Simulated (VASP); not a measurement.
# WSeS in VASP: single point with PBEsol+D4

Aim: the single point of WSeS with PBEsol+D4.

All numbers are computed with VASP 6.6.1; they aren't measurements. Logs are shortened: lines on timing, memory, paths and dates and some standing lists are left out, and cuts for length are marked.

## 1. The cell of the first run

The cell holds a sheet with vacuum, 3 atoms: a = 3.189 Å, b = 3.189 Å, c = 30.200 Å, α = 90.00°, β = 90.00°, γ = 120.00°.

## 2. Single point, PBEsol+D4

INCAR reads:

```
PREC = Accurate
ENCUT = 400
EDIFF = 1E-6
ISMEAR = 0
SIGMA = 0.03
LREAL = False
LASPH = True
NELM = 120
ALGO = Normal
ISIF = 2
LWAVE = False
LCHARG = False
LDIPOL = True
IDIPOL = 3
DIPOL = 0.5 0.5 0.284
GGA = PS
IVDW = 13
NBANDS = 20
GGA_COMPAT = False
NELMDL = -8
```

KPOINTS reads:

```
Automatic mesh
0
Gamma
  12 12 1
```

POSCAR reads:

```
WSeS
1.0
    3.1894747070      0.0000000000      0.0000000000
   -1.5947373535      2.7621661210      0.0000000000
    0.0000000000      0.0000000000     30.1999999990
S W Se
1 1 1
Direct
    0.6666666667      0.3333333333      0.2311691711
    0.3333333333      0.6666666667      0.2820874857
    0.6666666667      0.3333333333      0.3387300982
```

Potentials or basis: VASP PAW PBE potentials, release 64 (S, W_sv, Se).

On the command line:

```sh
> cat potpaw_PBE.64/S/POTCAR potpaw_PBE.64/W_sv/POTCAR potpaw_PBE.64/Se/POTCAR > POTCAR
> mpirun -np 1 vasp_std > vasp.out
```

OUTCAR:

```text
PREC = Accurate
   ENCUT = 400
   EDIFF = 1E-6
   ISMEAR = 0
   LREAL = False
   LASPH = True
   NELM = 120
   ISIF = 2
   GGA = PS
   IVDW = 13
   NELMDL = -8

 ion  position               nearest neighbor table
   1  0.667  0.333  0.231-   2 2.40   2 2.40   2 2.40
   2  0.333  0.667  0.282-   1 2.40   1 2.40   1 2.40   3 2.51   3 2.51   3 2.51
   3  0.667  0.333  0.339-   2 2.51   2 2.51   2 2.51

  LATTYP: Found a hexagonal cell.
 ALAT       =     3.1894747070
 C/A-ratio  =     9.4686438280

  Lattice vectors:

 A1 = (   3.1894747070,   0.0000000000,   0.0000000000)
 A2 = (  -1.5947373535,   2.7621661210,   0.0000000000)
 A3 = (   0.0000000000,   0.0000000000,  30.1999999990)

Analysis of symmetry for initial positions (statically):
=====================================================================
 Subroutine PRICEL returns:
 Original cell was already a primitive cell.

 Routine SETGRP: Setting up the symmetry group for a
 hexagonal supercell.

 Subroutine GETGRP returns: Found  6 space group operations
 (whereof  6 operations were pure point group operations)
 out of a pool of 24 trial point group operations.

The static configuration has the point symmetry C_3v.

Analysis of symmetry for dynamics (positions and initial velocities):
=====================================================================
 Subroutine PRICEL returns:
 Original cell was already a primitive cell.

 Routine SETGRP: Setting up the symmetry group for a
 hexagonal supercell.

 Subroutine GETGRP returns: Found  6 space group operations
 (whereof  6 operations were pure point group operations)
 out of a pool of 24 trial point group operations.

The dynamic configuration has the point symmetry C_3v.

 Subroutine INISYM returns: Found  6 space group operations
 (whereof  6 operations are pure point group operations),
 and found     1 'primitive' translations

----------------------------------------------------------------------------------------

                                     Primitive cell

  volume of cell :     266.0577

  direct lattice vectors                    reciprocal lattice vectors
     3.189474707  0.000000000  0.000000000     0.313531253  0.181017353  0.000000000
    -1.594737354  2.762166121  0.000000000     0.000000000  0.362034706  0.000000000
     0.000000000  0.000000000 30.199999999     0.000000000  0.000000000  0.033112583

  length of vectors
     3.189474707  3.189474707 30.199999999     0.362034706  0.362034706  0.033112583

  position of ions in fractional coordinates (direct lattice)
     0.666666667  0.333333333  0.231169171
     0.333333333  0.666666667  0.282087486
     0.666666667  0.333333333  0.338730098

  ion indices of the primitive-cell ions
   primitive index   ion index
                 1           1
                 2           2
                 3           3

----------------------------------------------------------------------------------------

 KPOINTS: Automatic mesh

Automatic generation of k-mesh.
 Grid dimensions read from file:
 generate k-points for:   12   12    1

 Generating k-lattice:

  Cartesian coordinates                     Fractional coordinates (reciprocal lattice)
     0.026127604  0.015084779  0.000000000     0.083333333  0.000000000  0.000000000
     0.000000000  0.030169559  0.000000000     0.000000000  0.083333333  0.000000000
     0.000000000  0.000000000  0.033112583     0.000000000  0.000000000  1.000000000

  Length of vectors
     0.030169559  0.030169559  0.033112583

  Shift w.r.t. Gamma in fractional coordinates (k-lattice)
     0.000000000  0.000000000  0.000000000

 Subroutine IBZKPT returns following result:
 ===========================================

 Found     19 irreducible k-points:

 Following reciprocal coordinates:
            Coordinates               Weight
  0.000000  0.000000  0.000000      1.000000
  0.083333 -0.000000  0.000000      6.000000
  0.166667 -0.000000  0.000000      6.000000
  0.250000  0.000000  0.000000      6.000000
  0.333333  0.000000  0.000000      6.000000
  0.416667 -0.000000  0.000000      6.000000
[... 11 lines left out ...]
  0.333333  0.250000  0.000000     12.000000
  0.333333  0.333333  0.000000      2.000000
   k-points           NKPTS =     19   k-points in BZ     NKDIM =     19   number of bands    NBANDS=     20
   number of dos      NEDOS =    301   number of ions     NIONS =      3
   total plane-waves  NPLWV = 115200
   dimension x,y,z NGX =    24 NGY =   24 NGZ =  200
   dimension x,y,z NGXF=    48 NGYF=   48 NGZF=  400
   ions per type =               1   1   1
   NGX,Y,Z   is equivalent  to a cutoff of  12.51, 12.51, 11.01 a.u.
   NGXF,Y,Z  is equivalent  to a cutoff of  25.02, 25.02, 22.02 a.u.
 SYSTEM =  unknown system
   PREC   = accura    normal or accurate (medium, high low for compatibility)
   ISTART =      0    job   : 0-new  1-cont  2-samecut
   ICHARG =      2    charge: 1-file 2-atom 10-const
   ISPIN  =      1    spin polarized calculation?
   LNONCOLLINEAR =      F non collinear calculations
   LSORBIT =      F    spin-orbit coupling
   LASPH  =      T    aspherical Exc in radial PAW
   ENCUT  =  400.0 eV  29.40 Ry    5.42 a.u.   5.20  5.20 49.25*2*pi/ulx,y,z
   NELM   =    120;   NELMIN=  2; NELMDL= -8     # of ELM steps
   EDIFF  = 0.1E-05   stopping-criterion for ELM
   LREAL  =      F    real-space projection
   EDIFFG = 0.1E-04   stopping-criterion for IOM
   NSW    =      0    number of steps for IOM
   IBRION =     -1    ionic relax: 0-MD 1-quasi-New 2-CG
   NFREE  =      0    steps in history (QN), initial steepest desc. (CG)
   ISIF   =      2    stress and relaxation
   ISYM   =      2    0-nonsym 1-usesym 2-fastsym
   POTIM  = 0.5000    time-step for ionic-motion
   TEBEG  =    0.0;   TEEND  =   0.0 temperature during run
   PSTRESS=    0.0 pullay stress
   NELECT =      26.0000    total number of electrons
   NUPDOWN=      -1.0000    fix difference up-down
   EMIN   =  10.00;   EMAX   =-10.00  energy-range for DOS
   EFERMI =   0.00;   METHOD = LEGACY
   ISMEAR =     0;   SIGMA  =   0.03  broadening in eV -4-tet -1-fermi 0-gaus
   EFERMI_NEDOS =   21; number of points for ismear=-14 and -15
   IALGO  =     38    algorithm
   IMIX   =      4    mixing-type and parameters
     AMIX     =   0.40;   BMIX     =  1.00
     AMIX_MAG =   1.60;   BMIX_MAG =  1.00
  volume/ion in A,a.u.               =      88.69       598.48
  Fermi-wavevector in a.u.,A,eV,Ry     =   0.754062  1.424971  7.736411  0.568610
  Thomas-Fermi vector in A             =   1.851644
   LORBIT       =      0    0 simple, 1 ext, 2 COOP (PROOUT), +10 PAW based schemes
   GGA     = PS    functional components
   LHFCALC =     F    Hartree Fock is set to
   AEXX    =    0.0000 exact exchange contribution
   IVDW    =    13    specifies the selected vdW correction
   LEPSILON=     F    determine dielectric tensor
   LRPA    =     F    only Hartree local field effects (RPA)
 non-spin polarized calculation
 Gauss-broadening in eV      SIGMA  =   0.03
  energy-cutoff  :      400.00
  volume of cell :      266.06
 maximum number of plane-waves:      4876
 NGX is ok and might be reduce to    24
   NGX = 11   NGY = 11   NGZ = 99

 number of electron      25.9999999 magnetization

 dipolmoment           0.000000      0.000000     -0.033222 electrons x Angstroem

 Free energy of the ion-electron system (eV)
  ---------------------------------------------------
  ext. energy  EPLUGINS =         0.00000000
  ---------------------------------------------------
  free energy    TOTEN  =       -24.20897708 eV

  energy without entropy =      -24.20897708  energy(sigma->0) =      -24.20897708

 E-fermi :  -2.6231     XC(G=0):  -2.6708

 val. band max:       -2.9345575125   @ k =   0.3333   0.3333   0.0000
 cond. band min:      -1.1284607841   @ k =   0.1667   0.1667   0.0000
 fundamental gap:      1.8060967284
 Fermi energy:        -2.6230556561

 k-point     1 :       0.0000    0.0000    0.0000
  band No.  band energies     occupation
      1     -76.8049      2.00000
      2     -41.0932      2.00000
      3     -40.8988      2.00000
      4     -40.8988      2.00000
      5     -17.9193      2.00000
      6     -16.3422      2.00000
[... 12 lines left out ...]
     19       2.2833      0.00000
     20       2.4451      0.00000

 k-point     2 :       0.0833   -0.0000    0.0000
  band No.  band energies     occupation
      1     -76.8038      2.00000
      2     -41.0890      2.00000
      3     -40.9213      2.00000
      4     -40.9041      2.00000
      5     -17.8026      2.00000
      6     -16.2890      2.00000
[... 12 lines left out ...]
     19       2.4836      0.00000
     20       2.6210      0.00000

 k-point     3 :       0.1667   -0.0000    0.0000
  band No.  band energies     occupation
      1     -76.8008      2.00000
      2     -41.0776      2.00000
      3     -40.9824      2.00000
      4     -40.9183      2.00000
      5     -17.4679      2.00000
      6     -16.1378      2.00000
[... 12 lines left out ...]
     19       2.9122      0.00000
     20       3.0447      0.00000

 k-point     4 :       0.2500    0.0000    0.0000
  band No.  band energies     occupation
      1     -76.7967      2.00000
      2     -41.0649      2.00000
      3     -41.0617      2.00000
      4     -40.9377      2.00000
      5     -16.9640      2.00000
      6     -15.9142      2.00000
[... 12 lines left out ...]
     19       3.5597      0.00000
     20       3.6443      0.00000

 k-point     5 :       0.3333    0.0000    0.0000
  band No.  band energies     occupation
      1     -76.7926      2.00000
      2     -41.1459      2.00000
      3     -41.0463      2.00000
      4     -40.9570      2.00000
      5     -16.3816      2.00000
      6     -15.6654      2.00000
[... 12 lines left out ...]
     19       3.9464      0.00000
     20       4.3394      0.00000

 k-point     6 :       0.4167   -0.0000    0.0000
  band No.  band energies     occupation
      1     -76.7896      2.00000
      2     -41.2045      2.00000
      3     -41.0348      2.00000
      4     -40.9710      2.00000
      5     -15.8780      2.00000
      6     -15.4604      2.00000
[... 12 lines left out ...]
     19       4.2404      0.00000
     20       4.5191      0.00000

 k-point     7 :       0.5000    0.0000    0.0000
  band No.  band energies     occupation
      1     -76.7885      2.00000
      2     -41.2259      2.00000
      3     -41.0306      2.00000
      4     -40.9762      2.00000
      5     -15.6709      2.00000
      6     -15.3770      2.00000
[... 12 lines left out ...]
     19       4.4716      0.00000
     20       4.6706      0.00000
[... 162 lines left out ...]
 k-point    15 :       0.3333    0.1667    0.0000
  band No.  band energies     occupation
      1     -76.7885      2.00000
      2     -41.1851      2.00000
      3     -41.0306      2.00000
      4     -41.0185      2.00000
      5     -15.7029      2.00000
      6     -15.3654      2.00000
[... 12 lines left out ...]
     19       4.9163      0.00000
     20       5.4810      0.00000

 k-point    16 :       0.4167    0.1667    0.0000
  band No.  band energies     occupation
      1     -76.7875      2.00000
      2     -41.1992      2.00000
      3     -41.0275      2.00000
      4     -41.0269      2.00000
      5     -15.5222      2.00000
      6     -15.2853      2.00000
[... 12 lines left out ...]
     19       5.4083      0.00000
     20       5.9443      0.00000

 k-point    17 :       0.2500    0.2500    0.0000
  band No.  band energies     occupation
      1     -76.7885      2.00000
      2     -41.1657      2.00000
      3     -41.0383      2.00000
      4     -41.0306      2.00000
      5     -15.7134      2.00000
      6     -15.3614      2.00000
[... 12 lines left out ...]
     19       4.9248      0.00000
     20       5.2631      0.00000

 k-point    18 :       0.3333    0.2500    0.0000
  band No.  band energies     occupation
      1     -76.7870      2.00000
      2     -41.1696      2.00000
      3     -41.0713      2.00000
      4     -41.0249      2.00000
      5     -15.4364      2.00000
      6     -15.2291      2.00000
[... 12 lines left out ...]
     19       4.6366      0.00000
     20       5.9573      0.00000

 k-point    19 :       0.3333    0.3333    0.0000
  band No.  band energies     occupation
      1     -76.7864      2.00000
      2     -41.1436      2.00000
      3     -41.1110      2.00000
      4     -41.0228      2.00000
      5     -15.3392      2.00000
      6     -15.1722      2.00000
[... 12 lines left out ...]
     19       4.0181      0.00000
     20       6.2422      0.00000

------------------------ aborting loop because EDIFF is reached ----------------------------------------

 vacuum level on the upper side and lower side of the slab       (xc-potential included)        -0.341         0.328

  DFT-D4 for vdW energy calculation

  Edisp (eV):   -0.55487

  FORCE on cell =-STRESS in cart. coord.  units (eV):
  Direction    XX          YY          ZZ          XY          YZ          ZX
  --------------------------------------------------------------------------------------
  -------------------------------------------------------------------------------------
  Total       0.08635     0.08635     0.11987    -0.00000    -0.00000     0.00000
  in kB       0.52002     0.52002     0.72187    -0.00000    -0.00000     0.00000
  external pressure =        0.59 kB  Pullay stress =        0.00 kB

 VOLUME and BASIS-vectors are now :
 -----------------------------------------------------------------------------
  energy-cutoff  :      400.00
  volume of cell :      266.06
      direct lattice vectors                 reciprocal lattice vectors
     3.189474707  0.000000000  0.000000000     0.313531253  0.181017353  0.000000000
    -1.594737354  2.762166121  0.000000000     0.000000000  0.362034706  0.000000000
     0.000000000  0.000000000 30.199999999     0.000000000  0.000000000  0.033112583

 POSITION                                       TOTAL-FORCE (eV/Angst)
 -----------------------------------------------------------------------------------
      1.59474      0.92072      6.98131         0.000000      0.000000     -0.020716
     -0.00000      1.84144      8.51904        -0.000000      0.000000     -0.040846
      1.59474      0.92072     10.22965         0.000000      0.000000      0.061562
 -----------------------------------------------------------------------------------
    total drift:                                0.000000     -0.000000     -0.000570

  FREE ENERGIE OF THE ION-ELECTRON SYSTEM (eV)
  ---------------------------------------------------
  free  energy   TOTEN  =       -24.7638509084 eV

  energy  without entropy=      -24.7638509084  energy(sigma->0) =      -24.76385091

 vacuum level on the upper side and lower side of the slab         2.146         2.828
```

Wall time 2.9 min (1 thread of Intel Xeon 8481C, shared host); peak memory 0.36 GiB.

What came out:

| Property | Result |
| --- | --- |
| Free energy | -24.7639 eV |
| Largest force | 0.062 eV/Å |
| Band gap on the k mesh | 1.81 eV (least direct gap 1.91 eV) |
| Dispersion energy per atom | -0.185 eV |

Forces on the atoms (eV/Å):
```
S    0.000  0.000 -0.021
W    0.000  0.000 -0.041
Se   0.000  0.000  0.062
```

Caveat: the PAW data sets were made with another functional, which shifts forces and pressure a little; spin-orbit coupling is left out, which moves the levels of the heavy elements.
